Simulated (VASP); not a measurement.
CsBr (CsCl type):

```
CELL_PARAMETERS angstrom
      4.29000     0.00000     0.00000
      0.00000     4.29000     0.00000
      0.00000     0.00000     4.29000
ATOMIC_POSITIONS crystal
  Cs 0.00000 0.00000 0.00000
  Br 0.50000 0.50000 0.50000
```

The lowest empty band near Γ, direction [100], from PBE with spin-orbit coupling in VASP (PAW); its two spin partners are averaged. The gap over the points computed is 4.32 eV, and the next band on that side lies 0.41 eV away at the edge.

Settings: 400 eV cut-off, 7×7×7 Γ-centred mesh, Gaussian smearing of 0.050 eV, potentials Cs_sv Br.

| distance from the edge in k (1/Å) | distance in energy (meV) |
|---|---|
| 0.018 | 4.0 |
| 0.025 | 7.7 |
| 0.035 | 15.2 |
| 0.050 | 30.9 |
| 0.070 | 60.3 |

**Question.** Fit E(1 + αE) = ħ²k²/2m* (ħ²/2m0 = 3.810 eV Å²) and predict the row at 0.095 1/Å.

**Answer.** The rows don't resolve α, so a parabola serves: the electron mass is m* = 0.309 m0, and so 111.2 meV. The run gave 110.0 meV, -1.2 meV from the fit.

Left out are points under 3 meV from the edge, since the levels carry 0.1 meV, and points farther than half the way to the next band.

The compound is CsBr in the CsCl type structure. The cell was not relaxed at this level.
